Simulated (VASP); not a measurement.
# Vacuum and the quasiparticle gap of a sheet of ZrSeS, part 2 of 5

How does the G0W0 gap of a single sheet of ZrSeS depend on the vacuum between its repeats?

VASP 6.6.1, plane waves and PAW; the level of theory is named at each step.

So far. Step 2 (Relaxation): At PBE, with these data sets, the largest force is down to 0.0065 eV/Å. The lattice constant was typed and isn't relaxed: the sheet is stretched, by 6.1 N/m.

## 3. Ground state

This step: PBE; plane waves and PAW (Zr_sv_GW, S_GW, Se_GW) (VASP 6.6.1).

The orbitals come from a self-consistent PBE run with a tight EDIFF and a narrow smearing. KPOINTS_OPT adds the bands along a path, which shows whether the mesh holds the band edges.

INCAR reads:

```
SYSTEM = ZrSeS
PREC = Accurate
ENCUT = 370
EDIFF = 1E-08
NELM = 100
ISMEAR = 0
SIGMA = 0.01
LREAL = .FALSE.
ALGO = Normal
GGA = PE
NBANDS = 18
LASPH = .TRUE.
LORBIT = 11
LWAVE = .TRUE.
LCHARG = .FALSE.
KPAR = 8
```

POSCAR reads:

```
ZrSeS
1.0
    4.1993936900      0.0000000000      0.0000000000
   -2.0996968450      3.6367816160      0.0000000000
    0.0000000000      0.0000000000     11.0000000000
Zr S Se
1 1 1
Direct
    0.0000000000      0.0000000000      0.5087551343
    0.3333333333      0.6666666667      0.6114979493
    0.6666666667      0.3333333333      0.3797469164
```

KPOINTS reads:

```
Automatic mesh
0
Gamma
9 9 1
0 0 0
```

KPOINTS_OPT reads:

```
Line mode
12
Line-mode
Reciprocal
  0.00000000   0.00000000   0.00000000 GAMMA
  0.50000000   0.00000000   0.00000000 M

  0.50000000   0.00000000   0.00000000 M
  0.33333333   0.33333333   0.00000000 K

  0.33333333   0.33333333   0.00000000 K
  0.00000000   0.00000000   0.00000000 GAMMA

  0.00000000   0.00000000   0.00000000 GAMMA
  0.00000000   0.00000000   0.50000000 A

  0.00000000   0.00000000   0.50000000 A
  0.50000000   0.00000000   0.50000000 L

  0.50000000   0.00000000   0.50000000 L
  0.33333333   0.33333333   0.50000000 H

  0.33333333   0.33333333   0.50000000 H
  0.00000000   0.00000000   0.50000000 A

  0.50000000   0.00000000   0.50000000 L
  0.50000000   0.00000000   0.00000000 M

  0.33333333   0.33333333   0.00000000 K
  0.33333333   0.33333333   0.50000000 H
```

PAW data sets: Zr_sv_GW, S_GW and Se_GW (PBE family, release 64).

Run with:

```bash
$ mpirun -np 8 vasp_std
```

Output:

```text
[banner, memory and clock lines left out]
running    8 mpi-ranks, on    1 nodes
 distrk:  each k-point on    1 cores,    8 groups
 distr:  one band on    1 cores,    1 groups

 POSCAR found type information on POSCAR ZrS Se
 POSCAR found :  3 types and       3 ions
 [... a notice as in an earlier step ...]

 LDA part: xc-table for (Slater+PW92), standard interpolation
 POSCAR, INCAR and KPOINTS ok, starting setup
 FFT: planning ... GRIDC
 FFT: planning ... GRID_SOFT
 FFT: planning ... GRID
 WAVECAR not read
 entering main loop
       N       E                     dE             d eps       ncg     rms          rms(c)
DAV:   1     0.174178777478E+03    0.17418E+03   -0.91769E+03   496   0.819E+02
DAV:   2    -0.950904932615E+01   -0.18369E+03   -0.18112E+03   718   0.259E+02
DAV:   3    -0.258056735633E+02   -0.16297E+02   -0.16270E+02   596   0.787E+01
DAV:   4    -0.261710576303E+02   -0.36538E+00   -0.36508E+00   792   0.154E+01
DAV:   5    -0.261730612461E+02   -0.20036E-02   -0.20028E-02   588   0.869E-01    0.785E+00
DAV:   6    -0.215875841317E+02    0.45855E+01   -0.13632E+01   620   0.171E+01    0.286E+00
DAV:   7    -0.215469842991E+02    0.40600E-01   -0.12602E+00   594   0.594E+00    0.169E+00
DAV:   8    -0.215450502613E+02    0.19340E-02   -0.24847E-01   592   0.299E+00    0.597E-01
DAV:   9    -0.215359402363E+02    0.91100E-02   -0.13814E-01   626   0.175E+00    0.253E-01
DAV:  10    -0.215332086680E+02    0.27316E-02   -0.16510E-02   578   0.714E-01    0.738E-02
DAV:  11    -0.215332654101E+02   -0.56742E-04   -0.10929E-03   570   0.224E-01    0.264E-02
DAV:  12    -0.215332989415E+02   -0.33531E-04   -0.27486E-04   624   0.937E-02    0.236E-02
DAV:  13    -0.215333495276E+02   -0.50586E-04   -0.28563E-04   600   0.709E-02    0.146E-02
DAV:  14    -0.215334095978E+02   -0.60070E-04   -0.11563E-04   562   0.563E-02    0.108E-02
DAV:  15    -0.215334467060E+02   -0.37108E-04   -0.53084E-05   598   0.401E-02    0.474E-03
DAV:  16    -0.215334580498E+02   -0.11344E-04   -0.12891E-05   616   0.180E-02    0.339E-03
DAV:  17    -0.215334600637E+02   -0.20139E-05   -0.31625E-06   592   0.814E-03    0.730E-04
DAV:  18    -0.215334612126E+02   -0.11489E-05   -0.46899E-07   616   0.314E-03    0.313E-04
DAV:  19    -0.215334612400E+02   -0.27341E-07   -0.37013E-08   600   0.101E-03    0.262E-04
DAV:  20    -0.215334612319E+02    0.80533E-08   -0.17597E-08   464   0.614E-04
   1 F= -.21533461E+02 E0= -.21533461E+02  d E =-.105851E-57
 Start KPOINTS_OPT (optional k-point list driver)
k-point batch [1-12\108]
       N       E                     dE             ncg
DAV:   1    -0.200810115761E+04   -0.53119E+04      488
DAV:   2    -0.421078272278E+04   -0.22027E+04      626
DAV:   3    -0.444139972086E+04   -0.23062E+03      596
DAV:   4    -0.444878589809E+04   -0.73862E+01      752
DAV:   5    -0.444891906635E+04   -0.13317E+00      602
DAV:   6    -0.444892285341E+04   -0.37871E-02      724
DAV:   7    -0.444892297556E+04   -0.12215E-03      640
DAV:   8    -0.444892297756E+04   -0.19971E-05      720
DAV:   9    -0.444892297761E+04   -0.49169E-07      592
DAV:  10    -0.444892297761E+04   -0.58299E-09      552
[...]
k-point batch [97-108\108]
       N       E                     dE             ncg
DAV:   1    -0.242305239725E+04   -0.10168E+05      536
DAV:   2    -0.431625581288E+04   -0.18932E+04      632
DAV:   3    -0.447267666510E+04   -0.15642E+03      664
DAV:   4    -0.447751038157E+04   -0.48337E+01      732
DAV:   5    -0.447752668527E+04   -0.16304E-01      638
DAV:   6    -0.447752686166E+04   -0.17639E-03      664
DAV:   7    -0.447752686440E+04   -0.27385E-05      750
DAV:   8    -0.447752686445E+04   -0.48719E-07      624
DAV:   9    -0.447752686445E+04   -0.94224E-09      574
 writing wavefunctions
```

Elapsed: 52 s, on 8 MPI ranks of AMD EPYC 7R43, shared host; peak memory 2.1 GiB; 6.8 min of CPU time.

OUTCAR, selected parts (step 3):

```text
The static configuration has the point symmetry C_3v.

 Found     12 irreducible k-points:

   k-points           NKPTS =     12   k-points in BZ     NKDIM =     12   number of bands    NBANDS=     18

   dimension x,y,z NGX =    28 NGY =   28 NGZ =   70
   dimension x,y,z NGXF=    56 NGYF=   56 NGZF=  140

   ENCUT  =  370.0 eV  27.19 Ry    5.21 a.u.   6.59  6.59 17.25*2*pi/ulx,y,z

   NELECT =      24.0000    total number of electrons

 E-fermi :  -1.4653

 k-point     1 :       0.0000    0.0000    0.0000
  band No.  band energies     occupation
    ...
      8      -4.5680      2.00000
      9      -4.4091      2.00000
     10      -1.9073      2.00000
     11      -1.7886      2.00000
     12      -1.7886      2.00000
     13      -0.3784      0.00000
     14      -0.3784      0.00000
     15       0.6480      0.00000
     16       3.0515      0.00000
     17       3.2736      0.00000
    ...

 k-point     2 :       0.1111    0.0000    0.0000
  band No.  band energies     occupation
    ...
      8      -4.4967      2.00000
      9      -4.3300      2.00000
     10      -2.3419      2.00000
     11      -2.0379      2.00000
     12      -1.7639      2.00000
     13      -0.2201      0.00000
     14      -0.1014      0.00000
     15       0.8074      0.00000
     16       2.5941      0.00000
     17       3.1040      0.00000
    ...

  Total       -5.8885559     -5.8885559     -0.0370894     -0.0000000      0.0000000     -0.0000000
  in kB      -56.1594550    -56.1594550     -0.3537237     -0.0000000      0.0000000     -0.0000000
  external PRESSURE =     -37.5575446 kB  Pullay stress =       0.0000000 kB

  energy-cutoff  :      370.00
  volume of cell :      168.00
      direct lattice vectors                 reciprocal lattice vectors
     4.199393690  0.000000000  0.000000000     0.238129614  0.137484197  0.000000000
    -2.099696845  3.636781616  0.000000000     0.000000000  0.274968394  0.000000000
     0.000000000  0.000000000 11.000000000     0.000000000  0.000000000  0.090909091

 POSITION                                       TOTAL-FORCE (eV/Angst)
 -----------------------------------------------------------------------------------
      0.00000      0.00000      5.59631         0.000000      0.000000      0.002927
     -0.00000      2.42452      6.72648         0.000000      0.000000      0.002224
      2.09970      1.21226      4.17722        -0.000000     -0.000000     -0.005151
 -----------------------------------------------------------------------------------
    total drift:                               -0.000000      0.000000      0.000650

  FREE ENERGIE OF THE ION-ELECTRON SYSTEM (eV)
  ---------------------------------------------------
  free  energy   TOTEN  =       -21.5334612319 eV

  energy  without entropy=      -21.5334612319  energy(sigma->0) =      -21.53346123

 total charge
# of ion       s       p       d       f       tot
--------------------------------------------------
    1        2.390   5.751   0.931   0.012   9.084
    2        1.320   2.354   0.018   0.000   3.692
    3        1.444   2.331   0.018   0.000   3.792
--------------------------------------------------
tot          5.154  10.435   0.968   0.012  16.568

[... 2 parts as in an earlier step ...]

[... 7 further parts left out ...]
```

This step gave:

```
free energy (TOTEN)               : -21.53 eV
Fermi energy                      : -1.465 eV
least gap on mesh and path        : 1.180 eV
least direct gap on mesh and path : 1.410 eV
```

The highest empty bands on the path are converged less tightly, to about 0.1 eV. The electronic bands at the labelled points (eV, zero at the valence-band top; v1 is the highest filled band, c1 the lowest empty one):

| point | v4 | v3 | v2 | v1 | c1 | c2 | c3 | c4 |
| --- | --- | --- | --- | --- | --- | --- | --- | --- |
| Γ | -2.85 | -0.35 | -0.23 | -0.23 | 1.18 | 1.18 | 2.21 | 4.61 |
| 0.45 of the way | -2.65 | -1.55 | -0.91 | -0.05 | 1.45 | 1.89 | 2.46 | 3.59 |
| M | -2.35 | -1.41 | -1.37 | -0.65 | 1.50 | 1.81 | 1.99 | 4.24 |
| 0.45 of the way | -2.25 | -1.69 | -1.21 | -0.75 | 1.51 | 1.90 | 2.22 | 4.08 |
| K | -2.79 | -1.22 | -1.19 | -1.18 | 1.38 | 2.08 | 2.51 | 3.80 |
| 0.55 of the way | -2.68 | -1.62 | -1.17 | 0.00 | 1.57 | 1.99 | 2.37 | 3.67 |
| Γ | -2.85 | -0.35 | -0.23 | -0.23 | 1.18 | 1.18 | 2.21 | 4.61 |
| 0.55 of the way | -2.85 | -0.35 | -0.23 | -0.23 | 1.18 | 1.18 | 2.21 | 4.74 |
| A | -2.85 | -0.35 | -0.23 | -0.23 | 1.18 | 1.18 | 2.21 | 4.83 |
| 0.45 of the way | -2.65 | -1.55 | -0.91 | -0.05 | 1.45 | 1.89 | 2.46 | 3.59 |
| L | -2.35 | -1.41 | -1.37 | -0.65 | 1.50 | 1.81 | 1.99 | 4.24 |
| 0.55 of the way | -2.36 | -1.65 | -1.20 | -0.80 | 1.49 | 1.94 | 2.30 | 4.00 |
| H | -2.79 | -1.22 | -1.19 | -1.18 | 1.38 | 2.08 | 2.51 | 3.80 |
| 0.55 of the way | -2.68 | -1.62 | -1.17 | -0.01 | 1.57 | 1.98 | 2.37 | 3.66 |
| A | -2.85 | -0.35 | -0.23 | -0.23 | 1.18 | 1.18 | 2.21 | 4.83 |
| jump to L | -2.35 | -1.41 | -1.37 | -0.65 | 1.50 | 1.81 | 1.99 | 4.24 |
| 0.55 of the way | -2.35 | -1.41 | -1.37 | -0.65 | 1.50 | 1.81 | 1.99 | 4.24 |
| M | -2.35 | -1.41 | -1.37 | -0.65 | 1.50 | 1.81 | 1.99 | 4.24 |
| jump to K | -2.79 | -1.22 | -1.19 | -1.18 | 1.38 | 2.08 | 2.51 | 3.80 |
| 0.45 of the way | -2.79 | -1.22 | -1.19 | -1.18 | 1.38 | 2.08 | 2.51 | 3.80 |
| H | -2.79 | -1.22 | -1.19 | -1.18 | 1.38 | 2.08 | 2.51 | 3.80 |

The electronic bands as a text plot (rows in eV, shown from -3.7 to 3.6 only):

```
    3.4 |                               +
    3.1 |
    2.8 |
    2.5 |  +++       +++++  ++        +++      +++++  +++     +++
    2.2 |++   ++   ++ +   ++  ++++++++   +   ++ ++  ++   ++   +++
    1.9 |    +++++++++ ++++ ++         +++++++++  +++ ++   +++
    1.6 |  ++++++++++   ++++++        ++++++++++   ++++++  +++
    1.3 |++++        +++      +++++++++         +++      ++   +++
    1.0 |
    0.7 |
    0.4 |
    0.1 |   *               **        **              **
   -0.2 |*** ***          **  ********  **          **  ***
   -0.5 | **    ***      *    *      *    ****           * ***
   -0.8 |  **      *** **    **       **      **  **   ***
   -1.1 |    ***  ******    *           **   ******   * *     ***
   -1.5 |   *  ****  * ***** *        ** ****  ** **** *   ***
   -1.8 |    **    **     ***           *    **     ***
   -2.1 |          *                         *
   -2.4 |      **** *                    **** **           ***
   -2.7 | ******  *************      *****   *************    ***
   -3.0 |****        ***** *************        **** ******   ***
   -3.3 |    **      ******             *      ******         ***
   -3.6 |      ******                    ******            ***
         Γ       M    K         Γ  A        L    H        A|LM|KH
```

The cell has a gap of 1.18 eV on mesh and path; the in-plane stress times the cell height is -6.2 N/m (compression positive), so the typed lattice constant isn't this level's equilibrium. Spin-orbit coupling is left out, which can shift or reorder these edges.

## 4. Empty bands, box 11 Å

ALGO = Exact makes the empty bands from the converged ground state in one step. LOPTICS writes the k-derivatives of the orbitals (WAVEDER), which give the long-wavelength limit of the screening.

INCAR reads:

```
SYSTEM = ZrSeS
PREC = Accurate
ENCUT = 370
ISMEAR = 0
SIGMA = 0.01
LREAL = .FALSE.
GGA = PE
NBANDS = 328
LASPH = .TRUE.
ALGO = Exact
NELM = 1
LWAVE = .TRUE.
LCHARG = .FALSE.
LOPTICS = .TRUE.
NEDOS = 1000
CSHIFT = 0.1
```

POSCAR is that of step 3.

KPOINTS is that of step 3.

Run with:

```bash
$ mpirun -np 8 vasp_std
```

Output:

```text
[banner, memory and clock lines left out]
running    8 mpi-ranks, on    1 nodes
 distrk:  each k-point on    8 cores,    1 groups
 distr:  one band on    1 cores,    8 groups

 POSCAR found type information on POSCAR ZrS Se
 POSCAR found :  3 types and       3 ions
 [... a notice as in an earlier step ...]

 LDA part: xc-table for (Slater+PW92), standard interpolation
 found WAVECAR, reading the header
  number of bands has changed, file:    18 present:   328
  trying to continue reading WAVECAR, but it might fail
 POSCAR, INCAR and KPOINTS ok, starting setup
 FFT: planning ... GRIDC
 FFT: planning ... GRID_SOFT
 FFT: planning ... GRID
 reading WAVECAR
 random initialization beyond band           18
 the WAVECAR file was read successfully
 initial charge from wavefunction
 entering main loop
       N       E                     dE             d eps       ncg     rms          rms(c)
DIA:   1    -0.215334612543E+02   -0.21533E+02    0.00000E+00     0   0.000E+00
   1 F= -.21533461E+02 E0= -.21533461E+02  d E =-.269682E-25
 writing wavefunctions
 optical routines
 imaginary and real dielectric function
 recalculating local potential from charge density
 direction            1
 direction            2
 direction            3
```

Run time: 2.8 min. Hardware: 8 MPI ranks; peak memory 3.9 GiB; 22 min of CPU time.

OUTCAR, selected parts (step 4):

```text
The static configuration has the point symmetry C_3v.

 Found     12 irreducible k-points:

   k-points           NKPTS =     12   k-points in BZ     NKDIM =     12   number of bands    NBANDS=    328

   NELECT =      24.0000    total number of electrons

 E-fermi :  -1.5059

 k-point     1 :       0.0000    0.0000    0.0000
  band No.  band energies     occupation
    ...
      8      -4.5679      2.00000
      9      -4.4091      2.00000
     10      -1.9073      2.00000
     11      -1.7886      2.00000
     12      -1.7886      2.00000
     13      -0.3784      0.00000
     14      -0.3784      0.00000
     15       0.6480      0.00000
     16       3.0515      0.00000
     17       3.2737      0.00000
    ...

 k-point     2 :       0.1111    0.0000    0.0000
  band No.  band energies     occupation
    ...
      8      -4.4966      2.00000
      9      -4.3299      2.00000
     10      -2.3419      2.00000
     11      -2.0379      2.00000
     12      -1.7639      2.00000
     13      -0.2200      0.00000
     14      -0.1013      0.00000
     15       0.8075      0.00000
     16       2.5942      0.00000
     17       3.1041      0.00000
    ...

  Total       -5.8889566     -5.8889566     -0.0382288     -0.0000000      0.0000000      0.0000000
  in kB      -56.1632762    -56.1632762     -0.3645896     -0.0000000      0.0000000      0.0000000
  external PRESSURE =     -37.5637140 kB  Pullay stress =       0.0000000 kB

 POSITION                                       TOTAL-FORCE (eV/Angst)
 -----------------------------------------------------------------------------------
      0.00000      0.00000      5.59631         0.000000     -0.000000      0.002992
     -0.00000      2.42452      6.72648         0.000000      0.000000      0.002229
      2.09970      1.21226      4.17722        -0.000000     -0.000000     -0.005220
 -----------------------------------------------------------------------------------
    total drift:                               -0.000000      0.000000      0.000540

  FREE ENERGIE OF THE ION-ELECTRON SYSTEM (eV)
  ---------------------------------------------------
  free  energy   TOTEN  =       -21.5334612543 eV

  energy  without entropy=      -21.5334612543  energy(sigma->0) =      -21.53346125

 plasma frequency squared (from intraband transitions) (eV^2)
  --------------------------------------------------------------------------------------
       0.000       0.000       0.000
       0.000       0.000       0.000
       0.000       0.000       0.000

[... 7 parts as in an earlier step ...]

[... 5 further parts left out ...]
```

The gap is read on the k-mesh alone, so it is an upper bound where the band edges lie off the mesh.

Numbers from this step:

- gap on the k-mesh: 1.199 eV
- least direct gap on the k-mesh: 1.410 eV

WAVECAR now holds 328 bands for 24 electrons.

(Part 2 of 5 ends here.)

[Lines on the potential files, build, host, timing and source positions are cut from VASP's logs without a mark.]

[Logs are printed without paths, hosts, clocks, repeated set-up lines and the standing remarks that a program may print on its own settings, such as how far it seeks lower states.]

[Hosts, paths, dates, database ids (printed as entryN), source tags and the programs' standing remarks are cut or masked in the printed files.]

[Pressures printed for these runs are not shown converged in the cutoff: they can be off by several GPa and have the wrong sign.]

[In band tables of VASP the shares of atoms and orbitals are scaled to a sum of 1 inside the atoms' spheres.]
